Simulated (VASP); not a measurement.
# Li2Pt (P-3m1) in VASP: single point with PBEsol

Aim: the single point of Li2Pt with PBEsol.

Program: VASP 6.6.1. These are calculated values, not measurements. Logs are shortened: lines on timing, memory, paths and dates and some standing lists are left out, and cuts for length are marked.

## 1. The cell of the first run

Symmetry: P-3m1, No. 164, trigonal system. Conventional cell: a = 2.630 Å, b = 2.630 Å, c = 5.965 Å, α = 90.00°, β = 90.00°, γ = 120.00°. Pt (site symmetry -3m) has 6 Li at 2.46 Å and 6 Pt at 2.63 Å within 3.3 Å. Li (site symmetry 3m) has 3 Pt at 2.46 Å and 9 Li at 2.58 to 2.63 Å within 3.3 Å.

## 2. Single point, PBEsol

The input, INCAR:

```
ALGO     = Normal         # electronic algorithm
EDIFF    = 1E-6           # SCF threshold, eV
ENCUT    = 880            # plane-wave cutoff, eV
GGA      = PS             # functional
GGA_COMPAT= F            
ISIF     = 2              # what is computed and relaxed
ISMEAR   = -1             # smearing method
LASPH    = T              # aspherical terms in the spheres
LCHARG   = F              # write CHGCAR
LREAL    = F              # projectors in reciprocal space
LWAVE    = F              # write WAVECAR
NBANDS   = 19             # bands
NELM     = 120            # most SCF steps
PREC     = Accurate       # precision mode
SIGMA    = 0.1            # smearing width, eV
```

The input, KPOINTS:

```
k-points
0
Gamma
  9 9 5
```

The input, POSCAR:

```
Li2Pt
1.0
    2.6300049461      0.0000000000      0.0000000000
   -1.3150024730      2.2776510954      0.0000000000
    0.0000000000      0.0000000000      5.9645796450
Pt Li
1 2
Direct
    0.0000000000      0.0000000000      0.0000000000
    0.3333333333      0.6666666667      0.3251279566
    0.6666666667      0.3333333333      0.6748720434
```

Potentials or basis: VASP PAW PBE potentials, release 64 (Pt_sv_GW, Li_sv).

On the command line:

```bash
cat potpaw_PBE.64/Pt_sv_GW/POTCAR potpaw_PBE.64/Li_sv/POTCAR > POTCAR
mpirun -np 1 vasp_std > vasp.out
```

OUTCAR:

```text
EDIFF = 1E-6
   ENCUT = 880
   GGA = PS
   ISIF = 2
   ISMEAR = -1
   LASPH = T
   LREAL = F
   NELM = 120
   PREC = Accurate

 ion  position               nearest neighbor table
   1  0.000  0.000  0.000-   2 2.46   3 2.46   2 2.46   3 2.46   3 2.46   2 2.46
   2  0.333  0.667  0.325-   1 2.46   1 2.46   1 2.46   3 2.58   3 2.58   3 2.58
   3  0.667  0.333  0.675-   1 2.46   1 2.46   1 2.46   2 2.58   2 2.58   2 2.58

  LATTYP: Found a hexagonal cell.
 ALAT       =     2.6300049461
 C/A-ratio  =     2.2678967406

  Lattice vectors:

 A1 = (   2.6300049461,   0.0000000000,   0.0000000000)
 A2 = (  -1.3150024730,   2.2776510954,   0.0000000000)
 A3 = (   0.0000000000,   0.0000000000,   5.9645796450)

Analysis of symmetry for initial positions (statically):
=====================================================================
 Subroutine PRICEL returns:
 Original cell was already a primitive cell.

 Routine SETGRP: Setting up the symmetry group for a
 hexagonal supercell.

 Subroutine GETGRP returns: Found 12 space group operations
 (whereof 12 operations were pure point group operations)
 out of a pool of 24 trial point group operations.

The static configuration has the point symmetry D_3d.

Analysis of symmetry for dynamics (positions and initial velocities):
=====================================================================
 Subroutine PRICEL returns:
 Original cell was already a primitive cell.

 Routine SETGRP: Setting up the symmetry group for a
 hexagonal supercell.

 Subroutine GETGRP returns: Found 12 space group operations
 (whereof 12 operations were pure point group operations)
 out of a pool of 24 trial point group operations.

The dynamic configuration has the point symmetry D_3d.

 Subroutine INISYM returns: Found 12 space group operations
 (whereof 12 operations are pure point group operations),
 and found     1 'primitive' translations

----------------------------------------------------------------------------------------

                                     Primitive cell

  volume of cell :      35.7292

  direct lattice vectors                    reciprocal lattice vectors
     2.630004946  0.000000000  0.000000000     0.380227422  0.219524404  0.000000000
    -1.315002473  2.277651095  0.000000000     0.000000000  0.439048809  0.000000000
     0.000000000  0.000000000  5.964579645     0.000000000  0.000000000  0.167656408

  length of vectors
     2.630004946  2.630004946  5.964579645     0.439048809  0.439048809  0.167656408

  position of ions in fractional coordinates (direct lattice)
     0.000000000  0.000000000  0.000000000
     0.333333333  0.666666667  0.325127957
     0.666666667  0.333333333  0.674872043

  ion indices of the primitive-cell ions
   primitive index   ion index
                 1           1
                 2           2
                 3           3

----------------------------------------------------------------------------------------

 KPOINTS: k-points

Automatic generation of k-mesh.
 Grid dimensions read from file:
 generate k-points for:    9    9    5

 Generating k-lattice:

  Cartesian coordinates                     Fractional coordinates (reciprocal lattice)
     0.042247491  0.024391600  0.000000000     0.111111111 -0.000000000  0.000000000
     0.000000000  0.048783201  0.000000000     0.000000000  0.111111111  0.000000000
     0.000000000  0.000000000  0.033531282     0.000000000  0.000000000  0.200000000

  Length of vectors
     0.048783201  0.048783201  0.033531282

  Shift w.r.t. Gamma in fractional coordinates (k-lattice)
     0.000000000  0.000000000  0.000000000

 Subroutine IBZKPT returns following result:
 ===========================================

 Found     50 irreducible k-points:

 Following reciprocal coordinates:
            Coordinates               Weight
  0.000000  0.000000  0.000000      1.000000
  0.111111  0.000000  0.000000      6.000000
  0.222222  0.000000  0.000000      6.000000
  0.333333  0.000000  0.000000      6.000000
  0.444444  0.000000  0.000000      6.000000
  0.111111  0.111111  0.000000      6.000000
[... 16 lines left out ...]
  0.222222  0.111111  0.200000     12.000000
 -0.111111  0.333333  0.200000     12.000000
 [... further k-points ...]
   k-points           NKPTS =     50   k-points in BZ     NKDIM =     50   number of bands    NBANDS=     19
   number of dos      NEDOS =    301   number of ions     NIONS =      3
   total plane-waves  NPLWV =  47040
   dimension x,y,z NGX =    28 NGY =   28 NGZ =   60
   dimension x,y,z NGXF=    56 NGYF=   56 NGZF=  120
   ions per type =               1   2
   NGX,Y,Z   is equivalent  to a cutoff of  17.70, 17.70, 16.72 a.u.
   NGXF,Y,Z  is equivalent  to a cutoff of  35.40, 35.40, 33.45 a.u.
 SYSTEM =  unknown system
   PREC   = accura    normal or accurate (medium, high low for compatibility)
   ISTART =      0    job   : 0-new  1-cont  2-samecut
   ICHARG =      2    charge: 1-file 2-atom 10-const
   ISPIN  =      1    spin polarized calculation?
   LNONCOLLINEAR =      F non collinear calculations
   LSORBIT =      F    spin-orbit coupling
   LASPH  =      T    aspherical Exc in radial PAW
   ENCUT  =  880.0 eV  64.68 Ry    8.04 a.u.   6.36  6.36 14.43*2*pi/ulx,y,z
   NELM   =    120;   NELMIN=  2; NELMDL= -5     # of ELM steps
   EDIFF  = 0.1E-05   stopping-criterion for ELM
   LREAL  =      F    real-space projection
   EDIFFG = 0.1E-04   stopping-criterion for IOM
   NSW    =      0    number of steps for IOM
   IBRION =     -1    ionic relax: 0-MD 1-quasi-New 2-CG
   NFREE  =      0    steps in history (QN), initial steepest desc. (CG)
   ISIF   =      2    stress and relaxation
   ISYM   =      2    0-nonsym 1-usesym 2-fastsym
   POTIM  = 0.5000    time-step for ionic-motion
   TEBEG  =    0.0;   TEEND  =   0.0 temperature during run
   PSTRESS=    0.0 pullay stress
   NELECT =      24.0000    total number of electrons
   NUPDOWN=      -1.0000    fix difference up-down
   EMIN   =  10.00;   EMAX   =-10.00  energy-range for DOS
   EFERMI =   0.00;   METHOD = LEGACY
   ISMEAR =    -1;   SIGMA  =   0.10  broadening in eV -4-tet -1-fermi 0-gaus
   EFERMI_NEDOS =   21; number of points for ismear=-14 and -15
   IALGO  =     38    algorithm
   IMIX   =      4    mixing-type and parameters
     AMIX     =   0.40;   BMIX     =  1.00
     AMIX_MAG =   1.60;   BMIX_MAG =  1.00
  volume/ion in A,a.u.               =      11.91        80.37
  Fermi-wavevector in a.u.,A,eV,Ry     =   1.433741  2.709378 27.968317  2.055613
  Thomas-Fermi vector in A             =   2.553226
   LORBIT       =      0    0 simple, 1 ext, 2 COOP (PROOUT), +10 PAW based schemes
   GGA     = PS    functional components
   LHFCALC =     F    Hartree Fock is set to
   AEXX    =    0.0000 exact exchange contribution
   IVDW    =     0    specifies the selected vdW correction
   LEPSILON=     F    determine dielectric tensor
   LRPA    =     F    only Hartree local field effects (RPA)
 non-spin polarized calculation
  energy-cutoff  :      880.00
  volume of cell :       35.73
 maximum number of plane-waves:      2145
 NGX is ok and might be reduce to    28
   NGX = 13   NGY = 13   NGZ = 29

 number of electron      24.0000002 magnetization

 Free energy of the ion-electron system (eV)
  ---------------------------------------------------
  ext. energy  EPLUGINS =         0.00000000
  ---------------------------------------------------
  free energy    TOTEN  =       -11.61070211 eV

  energy without entropy =      -11.58996934  energy(sigma->0) =      -11.60033573

 E-fermi :   6.4363     XC(G=0): -11.0561

 val. band max:        6.4241687964   @ k =   0.2222   0.1111   0.0000
 cond. band min:       6.5184543988   @ k =  -0.1111   0.4444   0.2000
 fundamental gap:      0.0942856024
 Fermi energy:         6.4362857873

 k-point     1 :       0.0000    0.0000    0.0000
  band No.  band energies     occupation
      1     -92.6158      2.00000
      2     -46.5579      2.00000
      3     -46.4883      2.00000
      4     -46.4883      2.00000
      5     -38.6175      2.00000
      6     -38.5473      2.00000
[... 11 lines left out ...]
     18      23.9889      0.00000
     19      24.0346      0.00000

 k-point     2 :       0.1111    0.0000    0.0000
  band No.  band energies     occupation
      1     -92.6102      2.00000
      2     -46.5651      2.00000
      3     -46.5474      2.00000
      4     -46.5067      2.00000
      5     -38.6072      2.00000
      6     -38.5416      2.00000
[... 11 lines left out ...]
     18      22.0552      0.00000
     19      22.8863      0.00000

 k-point     3 :       0.2222    0.0000    0.0000
  band No.  band energies     occupation
      1     -92.5962      2.00000
      2     -46.7568      2.00000
      3     -46.5532      2.00000
      4     -46.5207      2.00000
      5     -38.5806      2.00000
      6     -38.5274      2.00000
[... 11 lines left out ...]
     18      20.0762      0.00000
     19      21.3010      0.00000

 k-point     4 :       0.3333    0.0000    0.0000
  band No.  band energies     occupation
      1     -92.5802      2.00000
      2     -46.9704      2.00000
      3     -46.6056      2.00000
      4     -46.4903      2.00000
      5     -38.5490      2.00000
      6     -38.5128      2.00000
[... 407 lines left out ...]
     18      20.3394      0.00000
     19      22.0266      0.00000

 k-point    23 :       0.2222    0.1111    0.2000
  band No.  band energies     occupation
      1     -92.5854      2.00000
      2     -46.8791      2.00000
      3     -46.6113      2.00000
      4     -46.5003      2.00000
      5     -38.5587      2.00000
      6     -38.5182      2.00000
[... 11 lines left out ...]
     18      19.8032      0.00000
     19      20.2886      0.00000

 k-point    24 :      -0.1111    0.3333    0.2000
  band No.  band energies     occupation
      1     -92.5854      2.00000
      2     -46.8791      2.00000
      3     -46.6113      2.00000
      4     -46.5003      2.00000
      5     -38.5594      2.00000
      6     -38.5174      2.00000
[... 11 lines left out ...]
     18      19.1130      0.00000
     19      21.0982      0.00000

 [... further k-points ...]

------------------------ aborting loop because EDIFF is reached ----------------------------------------

  FORCE on cell =-STRESS in cart. coord.  units (eV):
  Direction    XX          YY          ZZ          XY          YZ          ZX
  --------------------------------------------------------------------------------------
  -------------------------------------------------------------------------------------
  Total        4.4646854      4.4646854      4.4715822      0.0000000     -0.0000000      0.0000000
  in kB      200.2063469    200.2063469    200.5156141      0.0000000     -0.0000000      0.0000000
  external PRESSURE =     200.3094360 kB  Pullay stress =       0.0000000 kB

 VOLUME and BASIS-vectors are now :
 -----------------------------------------------------------------------------
  energy-cutoff  :      880.00
  volume of cell :       35.73
      direct lattice vectors                 reciprocal lattice vectors
     2.630004946  0.000000000  0.000000000     0.380227422  0.219524404  0.000000000
    -1.315002473  2.277651095  0.000000000     0.000000000  0.439048809  0.000000000
     0.000000000  0.000000000  5.964579645     0.000000000  0.000000000  0.167656408

 POSITION                                       TOTAL-FORCE (eV/Angst)
 -----------------------------------------------------------------------------------
      0.00000      0.00000      0.00000        -0.000000      0.000000      0.000000
     -0.00000      1.51843      1.93925         0.000000      0.000000      0.009304
      1.31500      0.75922      4.02533        -0.000000      0.000000     -0.009304
 -----------------------------------------------------------------------------------
    total drift:                                0.000000      0.000000      0.000000

  FREE ENERGIE OF THE ION-ELECTRON SYSTEM (eV)
  ---------------------------------------------------
  free  energy   TOTEN  =       -11.6107021110 eV

  energy  without entropy=      -11.5899693419  energy(sigma->0) =      -11.60033573
```

Wall time 89 s (1 thread of Intel Xeon Platinum 8559C (Emerald Rapids), shared host); peak memory 0.25 GiB.

What came out:

```
Free energy            : -11.6107 eV
Pressure               : 20.0 GPa
Largest force          : 0.009 eV/Å
Band gap on the k mesh : zero (bands 12 and 13 overlap by 4.43 eV)
```

Forces on the atoms (eV/Å):
```
Pt   0.000  0.000  0.000
Li   0.000  0.000  0.009
Li   0.000  0.000 -0.009
```

Caveat: the cell stands under pressure; the PAW data sets were made with another functional, which shifts forces and pressure a little; spin-orbit coupling is left out, which moves the levels of the heavy elements.

The gap in the log of VASP goes by the Fermi energy; the results here count the filled bands.